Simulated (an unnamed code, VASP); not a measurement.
# Mg4MoSe2 (MoSe2 on Mg): VASP beside the unnamed code, part 2 of 2

Wanted: the spread between two codes on one cell, functional and k mesh.  The structure shown is the end of the VASP relaxation below.

VASP 6.6.1 and the unnamed code.

So far: Set-up; VASP: relaxation, PBE with D3(BJ).

### Step 3. The unnamed code: single point, PBE with D3(BJ)

Level of this step: the unnamed code beside VASP: Kohn-Sham DFT, plane waves, PBE with D3(BJ) (unnamed code).

The unnamed code runs on its default PAW (the set named soft_2) files.

The same cell, functional, mesh and smearing now go to the unnamed code, which takes its cutoff from its data sets.

The input, input.yaml:

```yaml
crystal:
  lattice:
    - [3.27764304, 0.0, 0.0]
    - [-1.63882152, 2.83852214, 0.0]
    - [0.0, 0.0, 30.74635041]
  atoms:
    - { symbol: Mg, position: [0.0, 0.0, 0.26019348] }
    - { symbol: Mg, position: [0.33333333, 0.66666667, 0.34354629] }
    - { symbol: Mg, position: [0.0, 0.0, 0.42318634] }
    - { symbol: Mg, position: [0.33333333, 0.66666667, 0.50162411] }
    - { symbol: Mo, position: [0.33333333, 0.66666667, 0.63125116] }
    - { symbol: Se, position: [0.66666667, 0.33333333, 0.57507673] }
    - { symbol: Se, position: [0.66666667, 0.33333333, 0.68581127] }
hamiltonian:
  xc: pbe
  pseudopotentials: { kind: paw }
  dispersion: d3bj
kpoints:
  mp_grid: { grid: [9, 9, 1] }
scf:
  occupations: { method: methfessel_paxton, width: 0.1 }
  n_extra_bands: 5
efield:
  axis: 3
  dipole_correction: true
  ramp_width: 0.04
output:
  forces: true
  eigenvalues: true
```

On the command line:

```bash
> dft run input.yaml --threads 4 --pin off --max-ram 9216MiB --backend cpu --events-out ev --progress --plain --runs-dir out
```

Numbers of over 12 decimals in the logs are rounded to 6 here.

The log of the run:

```text
scf.n_extra_bands = 5 over 43 filled bands (N_el = 86.0): the run solves 48 bands
Engine: dft, aarch64-unknown-linux-gnu
Pseudopotentials: kind: paw
Pseudopotential: Mg, paw, valence charge 10, recommended cutoff 420 eV (normal), Mg.paw
Pseudopotential: Mo, paw, valence charge 14, recommended cutoff 420 eV (normal), Mo.paw
Pseudopotential: Se, paw, valence charge 16, recommended cutoff 420 eV (normal), Se.paw
Functional definition: PBE
  parameter kappa = 0.804
  parameter beta = 0.066725
  exchange = pbe_x(kappa = kappa, mu = beta*pi^2/3)
  correlation = pbe_c(beta = beta)
Crystal: 7 atoms, lattice volume = 286.054 Å³
Basis set: ecut = 420 eV, 5707 PW (Γ), exchange–correlation on 48×48×432 points (8 copies of the dense FFT grid, shifted against one another)
Bands: 48, of which v1, the nominal top of the filled ones, is band 43 counted from 1 (42 counted from 0)
Symmetry: 6 space group operations
Space group: P3m1 (ITA 156), of the structure as read, at distance tolerance 6.6e-5 Å
k-points: 12 of 81 (time reversal used)
Non-local potential: Mg, projectors of the file, l = 0: 3, l = 1: 2, l = 2: 1
Non-local potential: Mo, projectors of the file, l = 0: 3, l = 1: 2, l = 2: 2, l = 3: 1
Non-local potential: Se, projectors of the file, l = 0: 2, l = 1: 2, l = 2: 3, l = 3: 1
PAW form: soft (Blöchl's): semilocal exchange-correlation on the pseudo side does not see the compensation charge
PAW one-centre angular grid: Mg, 110 points (default); XC on 64 Gauss nodes
PAW one-centre angular grid: Mo, 590 points (default); XC on 64 Gauss nodes
PAW one-centre angular grid: Se, 590 points (default); XC on 64 Gauss nodes
Initial density: superposition of atomic densities (neutral atoms: chi_scale 0, normalization atom), corrected by the library's trained network
Initial wavefunctions: pseudopotential atomic-orbital guess
Functional: x = pbe(κ = 0.804, μ = 0.219515), c = pbe(β = 0.066725)
SCF iter   1: F=—  HF=-23593.208019 eV  |F-HF|=—  |Δ(HF+E_count)|=         —  Δρ=6.54e-3  dr2=4.84e0  ethr=1.77e-3  p=-0.049 e·Å  D=-3.11e-2 V/Å  ΔV_dip=0.96 eV  dr2_dipole=2.30e0  V_vac-E_F(+/−)=4.51/3.55 eV  ⟨swp⟩=8.5  Hψ=2457  notcnv=0
efield: sawtooth ramp at fractional position 0.9530 (placed from the atoms, in the widest stretch of the axis that holds none; the zero of the levels goes with the place), width 0.0400; the density the first Hamiltonian is built on has a dipole p = -0.049 e·Å; the dipole correction subtracts the counter field D = -3.11e-2 V/Å, which shifts the + side's vacuum level by +0.96 eV against the − side's; the planar-averaged density in the ramp window peaks in size at 1.8e-5 e/Å³
preconditioner: auto → LDOS  [metal: Δε(μ)=0.030 eV  Ē_g=6.266 eV  σ=0.100 eV  W_gap=0.25  n_scr=38 (ndim 8)  ℏωp=11.2 eV  f_vac=0.461  D(μ)=3.83/eV (n_scr^D=14)  β→1.0]
SCF iter   2: F=—  HF=-23593.138737 eV  |F-HF|=—  |Δ(HF+E_count)|=   6.93e-2  S|Δr|=    0.00e0  Δρ=5.28e-3  dr2=8.26e-1  ethr=1.77e-3  p=-0.056 e·Å  D=-3.53e-2 V/Å  ΔV_dip=1.08 eV  dr2_dipole=2.71e-1  V_vac-E_F(+/−)=4.77/3.69 eV  ⟨swp⟩=2.9  Hψ=821  notcnv=0  defer=4
SCF iter   3: F=—  HF=-23593.080125 eV  |F-HF|=—  |Δ(HF+E_count)|=   5.86e-2  S|Δr|=    0.00e0  Δρ=2.73e-3  dr2=1.28e-1  ethr=9.61e-4  p=-0.025 e·Å  D=-1.61e-2 V/Å  ΔV_dip=0.50 eV  dr2_dipole=1.48e-2  V_vac-E_F(+/−)=4.14/3.65 eV  ⟨swp⟩=2.8  Hψ=736  notcnv=0  defer=4
SCF iter   4: F=—  HF=-23593.073023 eV  |F-HF|=—  |Δ(HF+E_count)|=   7.10e-3  S|Δr|=    0.00e0  Δρ=6.37e-4  dr2=1.13e-2  ethr=1.48e-4  p=-0.031 e·Å  D=-1.94e-2 V/Å  ΔV_dip=0.60 eV  dr2_dipole=1.33e-4  V_vac-E_F(+/−)=4.23/3.63 eV  ⟨swp⟩=1.8  Hψ=736  notcnv=0  defer=3
SCF iter   5: F=—  HF=-23593.072281 eV  |F-HF|=—  |Δ(HF+E_count)|=   7.41e-4  S|Δr|=    0.00e0  Δρ=3.24e-4  dr2=2.74e-3  ethr=1.32e-5  p=-0.031 e·Å  D=-1.94e-2 V/Å  ΔV_dip=0.60 eV  dr2_dipole=2.69e-4  V_vac-E_F(+/−)=4.20/3.60 eV  ⟨swp⟩=2.0  Hψ=744  notcnv=0  defer=3
SCF iter   6: F=—  HF=-23593.072174 eV  |F-HF|=—  |Δ(HF+E_count)|=   1.07e-4  S|Δr|=    0.00e0  Δρ=1.07e-4  dr2=2.94e-4  ethr=3.19e-6  p=-0.031 e·Å  D=-1.97e-2 V/Å  ΔV_dip=0.61 eV  dr2_dipole=5.11e-6  V_vac-E_F(+/−)=4.19/3.58 eV  ⟨swp⟩=1.8  Hψ=609  notcnv=0  defer=3
SCF iter   7: F=—  HF=-23593.072168 eV  |F-HF|=—  |Δ(HF+E_count)|=   6.46e-6  S|Δr|=    0.00e0  Δρ=4.32e-5  dr2=1.40e-4  ethr=3.42e-7  p=-0.032 e·Å  D=-1.99e-2 V/Å  ΔV_dip=0.61 eV  dr2_dipole=1.05e-4  V_vac-E_F(+/−)=4.18/3.57 eV  ⟨swp⟩=2.0  Hψ=682  notcnv=0  defer=3
SCF iter   8: F=—  HF=-23593.072171 eV  |F-HF|=—  |Δ(HF+E_count)|=   3.00e-6  S|Δr|=    0.00e0  Δρ=1.61e-5  dr2=1.70e-5  ethr=1.63e-7  p=-0.032 e·Å  D=-2.01e-2 V/Å  ΔV_dip=0.62 eV  dr2_dipole=4.68e-6  V_vac-E_F(+/−)=4.19/3.57 eV  ⟨swp⟩=1.2  Hψ=576  notcnv=0  defer=3
SCF iter   9: F=—  HF=-23593.072168 eV  |F-HF|=—  |Δ(HF+E_count)|=   3.21e-6  S|Δr|=    0.00e0  Δρ=5.12e-6  dr2=1.55e-6  ethr=1.98e-8  p=-0.032 e·Å  D=-2.02e-2 V/Å  ΔV_dip=0.62 eV  dr2_dipole=3.56e-7  V_vac-E_F(+/−)=4.19/3.57 eV  ⟨swp⟩=1.8  Hψ=678  notcnv=0  defer=3
SCF iter  10: F=-23593.072168 eV  HF=-23593.072168 eV  |F-HF|=1.34e-9  |Δ(HF+E_count)|=   1.82e-9  S|Δr|=    0.00e0  Δρ=1.66e-6  dr2=2.66e-8  ethr=1.16e-10  p=-0.032 e·Å  D=-2.02e-2 V/Å  ΔV_dip=0.62 eV  dr2_dipole=1.76e-10  V_vac-E_F(+/−)=4.19/3.57 eV  ⟨swp⟩=6.6  Hψ=2623  notcnv=0
SCF 1 converged in 10 iterations: F = -23593.072168 eV  dr2 = 2.66e-8
  greatest PAW one-centre occupation: 1.000 electrons in one spin orbital (limit 2), on the Mg atom at site 2 (counted from 0), in its partial waves of l = 0
SCF converged after 10 iterations
Stability not checked: this state was not tested for a lower state beside it, because cold or Methfessel-Paxton smearing, or corrected tetrahedra, fill the levels in a way that the test cannot read (fill_not_monotonic; see scf.lower_state_search)
Free energy (F): -23593.072168 eV
Harris-Foulkes:  -23593.072168 eV  (|F-HF|=1.34e-9)
Internal energy: -23593.067029 eV  (E = F + TS)
E sigma→0 (E₀):  -23593.070883 eV
Entropy (-TS):   -0.005139 eV (-0.734 meV/atom)
Fermi energy:    2.875057 eV
Dipole field:    D = -0.020162 V/Å  (p = -0.031873 e·Å, saw-weighted, corrected)
Work function:   Φ+ = 4.1848 eV   Φ− = 3.5649 eV
Levels:          The Fermi level and band energies are counted from a zero that moves with the ramp; work functions are not
--- Per-component energies (eV) ---
  E_band       = -2841.092917
  E_kinetic    = 979.808802
  E_local      = -111690.047836  (includes V_loc(G=0)·N_el)
  E_nonlocal   = -664.198468
  E_hartree    = 54462.772006
  E_xc         = -506.463279
  E_vxc        = -573.286896  (∫ρ·V_xc dr)
  E_paw        = -8195.077474  (= ΣΔE_a)
  E_vpaw       = 178.867437  (= ΣTr[D̂ρ^β])
  E_aug_tail   = -0.001151  (compensation charges beyond the density's cutoff)
  E_efield     = 0.000321  (sawtooth field / dipole correction)
  E_vefield    = 2.244144  (∫n·V_field dr)
  E_ewald      = 42022.444779
  E_disp       = -2.304731  (pairwise vdW)
  E_smearing   = -0.005139  (= −TS)
  E_closure    = -0.000000  (closes the sum)
  Σ components = -23593.072168   (vs F -23593.072168, Δ=0.00e0)
--- Forces (eV/Å), atoms counted from 1 ---
  atom   1  Mg     0.00000000     0.00000000     0.07082283
  atom   2  Mg     0.00000000    -0.00000000    -0.06861449
  atom   3  Mg    -0.00000000     0.00000000    -0.00463089
  atom   4  Mg     0.00000000    -0.00000000    -0.00759703
  atom   5  Mo     0.00000000     0.00000000     0.00555470
  atom   6  Se    -0.00000000    -0.00000000     0.03340976
  atom   7  Se     0.00000000    -0.00000000    -0.02890515
  max |Σ_I F_I| component: 3.97e-5 eV/Å
--- Band table (eV; the first three rows and the last of 12) ---
  k-point 0: bands = [... 39 lower, 0.5933, 0.5933, 0.9073, 1.4410, 3.5589, 4.1672, 4.1672, 4.7806, ... 1 higher]
  k-point 1: bands = [... 39 lower, 0.3153, 0.3407, 1.0782, 1.5382, 3.2517, 4.0781, 4.1215, 4.2380, ... 1 higher]
  k-point 2: bands = [... 39 lower, 0.1550, 0.2374, 0.9006, 1.8537, 2.9487, 3.7853, 3.9403, 4.6209, ... 1 higher]
  k-point 11: bands = [... 39 lower, 2.2205, 2.2697, 2.3739, 2.7881, 3.0677, 3.1674, 3.2829, 3.9811, ... 1 higher]
```

It took 4.2 s on 4 threads of Arm Neoverse V1, shared host; peak memory 0.66 GiB; 16 s of CPU time.

In the SCF lines HF is the Harris–Foulkes energy and dr2 the Hartree energy of the density residual, in eV; the loop may stop once dr2 is under the threshold and the program's other checks hold. Hψ counts applications of the Hamiltonian.

### Step 4. Side by side

Known differences besides the PAW data sets themselves: the data sets hold 86 valence electrons in the unnamed code (default PAW (the set named soft_2) files) and 34 in VASP; the cutoff is 420 eV in the unnamed code and 330 eV in VASP (PREC = Normal). Total energies have different zeros and are not compared.

Forces (eV/Å; atoms numbered as in POSCAR):

| atom | unnamed code x, y, z | VASP x, y, z |
| --- | --- | --- |
| Mg1 | 0.000, 0.000, 0.071 | 0.000, 0.000, 0.077 |
| Mg2 | 0.000, 0.000, -0.069 | 0.000, 0.000, -0.067 |
| Mg3 | 0.000, 0.000, -0.005 | 0.000, 0.000, -0.004 |
| Mg4 | 0.000, 0.000, -0.008 | 0.000, 0.000, -0.009 |
| Mo5 | 0.000, 0.000, 0.006 | 0.000, 0.000, 0.000 |
| Se6 | 0.000, 0.000, 0.033 | 0.000, 0.000, -0.010 |
| Se7 | 0.000, 0.000, -0.029 | 0.000, 0.000, 0.012 |

The forces differ by 13 meV/Å r.m.s., which is 58.0 % of the r.m.s. force of 0.02 eV/Å (both taken over all components, held atoms included).

### Step 5. Further runs

The difference is large enough to ask for its cause, so further runs change the set-up of one program at a time, as the table lists.

| run | r.m.s. force difference (meV/Å) |
| --- | --- |
| as above | 13 |
| unnamed code's larger PAW set (cutoff 760 eV) | 13 |
| norm-conserving potentials (cutoff 1170 eV) | 12 |

Wall times of the further runs, in the table's order: the unnamed code 16 s and the unnamed code 18 s, on 4 threads of Arm Neoverse V1, shared host.

### Step 6. What came out

```
r.m.s. force difference (single point, PBE with D3(BJ)) : 13 meV/Å
```

The r.m.s. force difference is 13 meV/Å (single point, PBE with D3(BJ)), beyond the 12 meV/Å picked in this series as the mark of a large difference. For single point, PBE with D3(BJ): no further run halves the r.m.s. force difference; only the unnamed code's side was varied, and the unnamed code's runs with other potentials lie closer to each other than to VASP, which for this quantity points to VASP's side; this was not tested here. Differences of this kind measure data sets and numerical settings, not the functional's error against experiment.

[Lines on the potential files, build, host, timing and source positions are cut from VASP's logs without a mark.]

[Logs are printed without paths, hosts, clocks, repeated set-up lines and the standing remarks that a program may print on its own settings, such as how far it seeks lower states.]

[Hosts, paths, dates, database ids (printed as entryN), source tags and the programs' standing remarks are cut or masked in the printed files.]
